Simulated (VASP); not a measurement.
All values below come from PBE GGA, VASP's PBE PAW potentials (set 64) (plane waves; VASP).

A VASP calculation is set up with these files.

### INCAR
```
SYSTEM=Sb
PREC=Accurate; ENCUT=520; LREAL=.False.
LASPH=.True.
EDIFF=1E-7; NELM=100; ALGO=Normal
LMAXMIX=4
ISMEAR=0; SIGMA=0.05
GGA=PE
IBRION=2; NSW=30; ISIF=4
EDIFFG=-0.01
LWAVE=.False.; LCHARG=.False.
```

File POSCAR:
```
Sb
1
    3.9811845709    -2.1707856034    -0.0017041389
    3.9811845709     2.1707856034    -0.0017041389
    2.7990663857     0.0000000000     3.5675438743
Sb
2
Direct
  0.2329493557   0.2329493557   0.2329493557
  0.7670506443   0.7670506443   0.7670506443
```

KPOINTS:
```
Automatic mesh
0
Gamma
7 7 7
0 0 0
```

POTCAR, in this order: Sb (PBE.64 set). Program: vasp_std.

The run wrote:

**OSZICAR**
```
       N       E                     dE             d eps       ncg     rms          rms(c)
DAV:   1     0.385853216234E+02    0.38585E+02   -0.36457E+03   792   0.872E+02
DAV:   2    -0.673053103565E+01   -0.45316E+02   -0.44295E+02  1146   0.123E+02
DAV:   3    -0.827355213149E+01   -0.15430E+01   -0.15387E+01   964   0.283E+01
DAV:   4    -0.828666516058E+01   -0.13113E-01   -0.13110E-01   936   0.306E+00
DAV:   5    -0.828678849364E+01   -0.12333E-03   -0.12333E-03   899   0.301E-01    0.293E+00
DAV:   6    -0.828595785665E+01    0.83064E-03   -0.23306E-03   880   0.427E-01    0.177E+00
DAV:   7    -0.828554978402E+01    0.40807E-03   -0.58842E-03   812   0.666E-01    0.814E-02
DAV:   8    -0.828566773924E+01   -0.11796E-03   -0.16427E-04   887   0.997E-02    0.213E-02
DAV:   9    -0.828569509088E+01   -0.27352E-04   -0.39880E-05   830   0.483E-02    0.520E-03
DAV:  10    -0.828569577576E+01   -0.68489E-06   -0.34727E-06   985   0.125E-02    0.131E-03
DAV:  11    -0.828569593140E+01   -0.15564E-06   -0.35300E-07   853   0.460E-03    0.958E-04
DAV:  12    -0.828569616908E+01   -0.23768E-06   -0.52222E-08   459   0.158E-03    0.226E-04
DAV:  13    -0.828569616151E+01    0.75778E-08   -0.80302E-09   404   0.752E-04
   1 F= -.82856962E+01 E0= -.82856962E+01  d E =-.828570E+01
       N       E                     dE             d eps       ncg     rms          rms(c)
DAV:   1    -0.828763151298E+01   -0.19353E-02   -0.51584E-02   837   0.139E+00    0.553E-02
DAV:   2    -0.828774619118E+01   -0.11468E-03   -0.13276E-03   836   0.307E-01    0.240E-02
DAV:   3    -0.828773790923E+01    0.82820E-05   -0.24757E-05   950   0.404E-02    0.998E-03
DAV:   4    -0.828773629212E+01    0.16171E-05   -0.41245E-06   827   0.138E-02    0.318E-03
DAV:   5    -0.828773623913E+01    0.52995E-07   -0.29068E-07   844   0.388E-03
   2 F= -.82877362E+01 E0= -.82877362E+01  d E =-.204008E-02
       N       E                     dE             d eps       ncg     rms          rms(c)
DAV:   1    -0.828843286123E+01   -0.69657E-03   -0.12831E-01   845   0.219E+00    0.833E-02
DAV:   2    -0.828872053465E+01   -0.28767E-03   -0.32640E-03   828   0.483E-01    0.381E-02
DAV:   3    -0.828870351271E+01    0.17022E-04   -0.62840E-05   948   0.646E-02    0.152E-02
DAV:   4    -0.828870138886E+01    0.21239E-05   -0.90814E-06   842   0.209E-02    0.499E-03
DAV:   5    -0.828870132672E+01    0.62137E-07   -0.70191E-07   851   0.586E-03
   3 F= -.82887013E+01 E0= -.82887013E+01  d E =-.300517E-02
       N       E                     dE             d eps       ncg     rms          rms(c)
DAV:   1    -0.828871902154E+01   -0.17633E-04   -0.20798E-03   846   0.278E-01    0.109E-02
DAV:   2    -0.828872447447E+01   -0.54529E-05   -0.52945E-05   833   0.614E-02    0.481E-03
DAV:   3    -0.828872477202E+01   -0.29755E-06   -0.91890E-07   958   0.792E-03    0.199E-03
DAV:   4    -0.828872505178E+01   -0.27977E-06   -0.14114E-07   488   0.267E-03    0.483E-04
DAV:   5    -0.828872505526E+01   -0.34730E-08   -0.17813E-08   396   0.114E-03
   4 F= -.82887251E+01 E0= -.82887251E+01  d E =-.302889E-02
       N       E                     dE             d eps       ncg     rms          rms(c)
DAV:   1    -0.828887998913E+01   -0.15494E-03   -0.46321E-03   819   0.396E-01    0.287E-02
DAV:   2    -0.828886816471E+01    0.11824E-04   -0.11985E-04   835   0.856E-02    0.168E-02
DAV:   3    -0.828886149229E+01    0.66724E-05   -0.36648E-05   955   0.362E-02    0.327E-03
DAV:   4    -0.828886172481E+01   -0.23253E-06   -0.29941E-06   813   0.135E-02    0.198E-03
DAV:   5    -0.828886174608E+01   -0.21264E-07   -0.24270E-07   688   0.368E-03
   5 F= -.82888617E+01 E0= -.82888617E+01  d E =-.136691E-03
       N       E                     dE             d eps       ncg     rms          rms(c)
DAV:   1    -0.828890326783E+01   -0.41543E-04   -0.26799E-03   811   0.301E-01    0.217E-02
DAV:   2    -0.828889661184E+01    0.66560E-05   -0.69184E-05   835   0.651E-02    0.128E-02
DAV:   3    -0.828889279810E+01    0.38137E-05   -0.20981E-05   957   0.275E-02    0.249E-03
DAV:   4    -0.828889294124E+01   -0.14315E-06   -0.17246E-06   811   0.102E-02    0.152E-03
DAV:   5    -0.828889295236E+01   -0.11113E-07   -0.13761E-07   470   0.282E-03
   6 F= -.82888930E+01 E0= -.82888930E+01  d E =-.167897E-03
```

### OUTCAR
```
------------------------ aborting loop because EDIFF is reached ----------------------------------------
  FORCE on cell =-STRESS in cart. coord.  units (eV):
  Direction    XX          YY          ZZ          XY          YZ          ZX
  --------------------------------------------------------------------------------------
  Total        0.4370032      0.4370451      0.4370406      0.0000000      0.0000000     -0.0000140
  in kB       11.3506521     11.3517407     11.3516239      0.0000000      0.0000000     -0.0003633
  external PRESSURE =      11.3513389 kB  Pullay stress =       0.0000000 kB
  volume of cell :       61.68
      direct lattice vectors                 reciprocal lattice vectors
     3.952451731 -2.180047140 -0.016853163     0.126087036 -0.229352839 -0.097730964
     3.952451731  2.180047140 -0.016853163     0.126087036  0.229352839 -0.097730964
     2.765290056  0.000000000  3.567622918     0.001191250  0.000000000  0.279375335
 POSITION                                       TOTAL-FORCE (eV/Angst)
 -----------------------------------------------------------------------------------
      2.50215      0.00000      0.82870        -0.000114      0.000000     -0.000038
      8.16804      0.00000      2.70522         0.000114      0.000000      0.000038
 -----------------------------------------------------------------------------------
    total drift:                                0.000000      0.000000     -0.000000
  FREE ENERGIE OF THE ION-ELECTRON SYSTEM (eV)
  ---------------------------------------------------
  free  energy   TOTEN  =        -8.2888929524 eV

  energy  without entropy=       -8.2888929515  energy(sigma->0) =       -8.28889295

 reached required accuracy - stopping structural energy minimisation
```
(Selected blocks of OUTCAR.)

File CONTCAR:
```
Sb
   1.00000000000000
     3.9524517310715481   -2.1800471401752266   -0.0168531634915295
     3.9524517310715481    2.1800471401752266   -0.0168531634915295
     2.7652900563361023    0.0000000000000000    3.5676229183522596
  Sb
     2
Direct
     0.2344994622403420    0.2344994622403420    0.2344994622478392
     0.7655005377596579    0.7655005377596579    0.7655005377521608
```

**OUTCAR**
```
 val. band max:        6.7312247050   @ k =   0.4286   0.2857   0.2857

 cond. band min:       7.1041479566   @ k =   0.4286   0.0000   0.0000


 Fermi energy:         6.9177413809

 k-point     1 :       0.0000    0.0000    0.0000
  band No.  band energies     occupation
      1      -5.5156      2.00000
      2       2.1163      2.00000
      3       5.0786      2.00000
      4       5.2282      2.00000
      5       5.2282      2.00000
      6       9.1655      0.00000
      7       9.7110      0.00000
      8       9.7110      0.00000
      9      12.0369      0.00000

 k-point     2 :       0.1429   -0.0000    0.0000
  band No.  band energies     occupation
      1      -5.2969      2.00000
      2       1.2467      2.00000
      3       5.1087      2.00000
      4       5.1959      2.00000
      5       5.5892      2.00000
      6       8.9156      0.00000
      7       9.1594      0.00000
      8       9.1777      0.00000
      9      11.5653      0.00000

 k-point     3 :       0.2857   -0.0000    0.0000
  band No.  band energies     occupation
      1      -4.6496      2.00000
      2      -0.4103      2.00000
      3       5.1626      2.00000
      4       5.1713      2.00000
      5       6.0708      2.00000
      6       8.0071      0.00000
      7       8.1304      0.00000
      8       8.1957      0.00000
      9      12.2472      0.00000

 k-point     4 :       0.4286    0.0000    0.0000
  band No.  band energies     occupation
      1      -3.6272      2.00000
      2      -2.0470      2.00000
      3       5.1830      2.00000
      4       5.3216      2.00000
      5       6.4901      2.00000
      6       7.1041      0.00000
      7       7.3617      0.00000
      8       7.5327      0.00000
      9      13.9063      0.00000

 k-point     5 :       0.1429    0.1429    0.0000
  band No.  band energies     occupation
      1      -5.2367      2.00000
      2       1.1832      2.00000
      3       4.5818      2.00000
...
```

Unless said otherwise, spin-orbit coupling is left out, though it shifts the bands of the heavy elements here.

The crystal is Sb in the A7 structure, a semimetal. The gap between the printed band edges is an artefact of the 7×7×7 mesh, which misses the small pockets where the bands overlap (the L point isn't on it). This cell is one point of a volume scan, at 0.97 of the reference volume. Symmetry was kept, so distortions that lower it aren't found.
